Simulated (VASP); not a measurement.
All values below come from r2SCAN meta-GGA, VASP's PBE PAW potentials (set 64) (plane waves; VASP 6.6.1). Each cell was relaxed at this level, without spin-orbit coupling.

### Question
Which of these comes out without a gap?
A) RbCl, Fm-3m (225)
B) CsCl, Pm-3m (221)
C) RuO2, P4_2/mnm (136)
D) ZnTe, F-43m (216)

### Answer
C, RuO2, P4_2/mnm (136). The others have gaps of 5.55 eV (RbCl, Fm-3m (225)), 1.81 eV (ZnTe, F-43m (216)), 5.91 eV (CsCl, Pm-3m (221)).
